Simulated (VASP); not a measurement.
Level of theory: PBEsol GGA, VASP's PBE PAW potentials (set 64) (plane waves; VASP).

A VASP calculation is set up with these files.

File KPOINTS:
```
Automatic mesh
0
gamma
  6 9 9
0 0 0
```

**POSCAR**
```
C
1
    3.5206789321     0.0000000000     0.0000000000
    0.0000000000     2.5151673785     0.0000000000
    0.0000000000     0.0000000000     2.5165333659
C
4
Direct
  0.0000090957   0.0000000000   0.0000000000
  0.2499909043   0.0000000000   0.5000000000
  0.5000090957   0.5000000000   0.5000000000
  0.7499909043   0.5000000000   0.0000000000
```

**INCAR**
```
# general
SYSTEM               =  C
PREC                 =  Accurate
ENCUT                =  620   # plane-wave cut-off (eV)
LREAL                =  .False.   # projection in real space or not
LASPH                =  .True.   # aspherical one-centre terms

# electronic loop
EDIFF                =  1E-6   # SCF stop (eV)
NELM                 =  100
ALGO                 =  Normal   # blocked Davidson

# smearing
ISMEAR               =  0   # Gaussian
SIGMA                =  0.05   # width (eV)

# functional
GGA                  =  PS   # PBEsol

# ions
IBRION               =  2
NSW                  =  30   # most ionic steps
ISIF                 =  3
EDIFFG               =  -0.01   # ionic stop

# output
LWAVE                =  .False.
LCHARG               =  .False.

# other
LATTICE_CONSTRAINTS  =  .FALSE. .FALSE. .TRUE.
```

POTCAR, in this order: C (PBE.64 set). Program: vasp_std.

The run wrote:

OUTCAR:
```
 ion  position               nearest neighbor table
   1  0.000  0.000  0.000-   4 1.54   4 1.54   2 1.54   2 1.54
   2  0.250  0.000  0.500-   3 1.54   3 1.54   1 1.54   1 1.54
   3  0.500  0.500  0.500-   2 1.54   2 1.54   4 1.54   4 1.54
   4  0.750  0.500  0.000-   1 1.54   1 1.54   3 1.54   3 1.54
  LATTYP: Found a simple orthorhombic cell.
 ALAT       =     2.5151673785
 B/A-ratio  =     1.0005431000
 C/A-ratio  =     1.3997791806
 Subroutine PRICEL returns following result:
  LATTYP: Found a body centered orthorhombic cell.
 ALAT       =     2.5151673785
 B/A-ratio  =     1.0005431000
 C/A-ratio  =     1.3997791806
 Subroutine GETGRP returns: Found  8 space group operations
The static configuration has the point symmetry C_2v.
 The point group associated with its full space group is D_2h.
The dynamic configuration has the point symmetry C_2v.
 Subroutine INISYM returns: Found  8 space group operations
 Subroutine IBZKPT returns following result:
 Found    100 irreducible k-points:

 Following reciprocal coordinates:
            Coordinates               Weight
  0.000000  0.000000  0.000000      1.000000
  0.166667  0.000000  0.000000      2.000000
  0.333333  0.000000  0.000000      2.000000
  0.500000  0.000000  0.000000      1.000000
  0.000000  0.111111  0.000000      2.000000
  0.166667  0.111111  0.000000      4.000000
  0.333333  0.111111  0.000000      4.000000
  0.500000  0.111111  0.000000      2.000000
  0.000000  0.222222  0.000000      2.000000
  0.166667  0.222222  0.000000      4.000000
  0.333333  0.222222  0.000000      4.000000
  0.500000  0.222222  0.000000      2.000000
  0.000000  0.333333  0.000000      2.000000
  0.166667  0.333333  0.000000      4.000000
  0.333333  0.333333  0.000000      4.000000
  0.500000  0.333333  0.000000      2.000000
...
```

### OSZICAR
```
       N       E                     dE             d eps       ncg     rms          rms(c)
DAV:   1     0.358056069007E+02    0.35806E+02   -0.98989E+03  2400   0.152E+03
DAV:   2    -0.373352529376E+02   -0.73141E+02   -0.67309E+02  3448   0.229E+02
DAV:   3    -0.398757605334E+02   -0.25405E+01   -0.25246E+01  3108   0.404E+01
DAV:   4    -0.398979058258E+02   -0.22145E-01   -0.22121E-01  2960   0.418E+00
DAV:   5    -0.398982807200E+02   -0.37489E-03   -0.37470E-03  3040   0.496E-01    0.805E+00
DAV:   6    -0.388631527117E+02    0.10351E+01   -0.68125E-01  2608   0.657E+00    0.475E+00
DAV:   7    -0.385029231154E+02    0.36023E+00   -0.77757E-01  2720   0.718E+00    0.989E-01
DAV:   8    -0.385037207649E+02   -0.79765E-03   -0.14213E-02  2960   0.101E+00    0.363E-02
DAV:   9    -0.385037576519E+02   -0.36887E-04   -0.11184E-04  2856   0.103E-01    0.232E-02
DAV:  10    -0.385037743818E+02   -0.16730E-04   -0.11677E-05  2964   0.364E-02    0.286E-03
DAV:  11    -0.385037740877E+02    0.29412E-06   -0.39430E-07  2032   0.542E-03
   1 F= -.38503774E+02 E0= -.38503774E+02  d E =-.385038E+02
```

File OUTCAR:
```
------------------------ aborting loop because EDIFF is reached ----------------------------------------
  FORCE on cell =-STRESS in cart. coord.  units (eV):
  Direction    XX          YY          ZZ          XY          YZ          ZX
  --------------------------------------------------------------------------------------
  Total        1.3992043      0.0865344     -0.0008429      0.0000000      0.0000000      0.0000000
  in kB      100.5994768      6.2216216     -0.0606051      0.0000000      0.0000000      0.0000000
  external PRESSURE =      35.5868311 kB  Pullay stress =       0.0000000 kB
  volume of cell :       22.28
      direct lattice vectors                 reciprocal lattice vectors
     3.520678932  0.000000000  0.000000000     0.284036125  0.000000000  0.000000000
     0.000000000  2.515167379  0.000000000     0.000000000  0.397587854  0.000000000
     0.000000000  0.000000000  2.516533366     0.000000000  0.000000000  0.397372041
 POSITION                                       TOTAL-FORCE (eV/Angst)
 -----------------------------------------------------------------------------------
      0.00003      0.00000      0.00000         0.000029      0.000000      0.000000
      0.88014      0.00000      1.25827        -0.000029      0.000000      0.000000
      1.76037      1.25758      1.25827         0.000029     -0.000000      0.000000
      2.64048      1.25758      0.00000        -0.000029     -0.000000      0.000000
 -----------------------------------------------------------------------------------
    total drift:                                0.000000     -0.000000     -0.000000
  FREE ENERGIE OF THE ION-ELECTRON SYSTEM (eV)
  ---------------------------------------------------
  free  energy   TOTEN  =       -38.5037740877 eV

  energy  without entropy=      -38.5037740877  energy(sigma->0) =      -38.50377409

 reached required accuracy - stopping structural energy minimisation
```
(Selected blocks of OUTCAR.)

OUTCAR:
```
 val. band max:       10.0744881849   @ k =   0.0000   0.0000   0.0000

 cond. band min:      13.8830279929   @ k =   0.3333   0.0000   0.0000


 Fermi energy:        10.2747225091

 k-point     1 :       0.0000    0.0000    0.0000
  band No.  band energies     occupation
      1     -11.7950      2.00000
      2      -2.8263      2.00000
      3      -2.8206      2.00000
      4       3.4104      2.00000
      5       3.4222      2.00000
      6       9.9143      2.00000
      7       9.9162      2.00000
      8      10.0745      2.00000
      9      14.4313      0.00000
     10      14.4535      0.00000
     11      15.4722      0.00000
     12      15.5966      0.00000

 k-point     2 :       0.1667    0.0000    0.0000
  band No.  band energies     occupation
      1     -11.5310      2.00000
      2      -5.4226      2.00000
      3       0.0133      2.00000
      4       3.6680      2.00000
      5       3.6795      2.00000
      6       8.9715      2.00000
      7       8.9764      2.00000
      8       9.4680      2.00000
      9      13.9149      0.00000
     10      15.2578      0.00000
     11      15.5955      0.00000
     12      16.7540      0.00000

 k-point     3 :       0.3333    0.0000    0.0000
  band No.  band energies     occupation
      1     -10.7428      2.00000
      2      -7.6549      2.00000
      3       2.8937      2.00000
      4       4.4296      2.00000
      5       4.4406      2.00000
      6       7.2559      2.00000
      7       7.2640      2.00000
      8       7.8570      2.00000
      9      13.8830      0.00000
     10      14.7498      0.00000
     11      17.4972      0.00000
     12      19.1069      0.00000

 k-point     4 :       0.5000    0.0000    0.0000
  band No.  band energies     occupation
      1      -9.4427      2.00000
      2      -9.4427      2.00000
      3       5.5835      2.00000
      4       5.5835      2.00000
      5       5.6567      2.00000
      6       5.6567      2.00000
...
```

The compound is C in the diamond structure. This is a bulk cell without surfaces, strained as a (110) film would be: -1 % along a and +0 % along b, with the length of c free to relax.
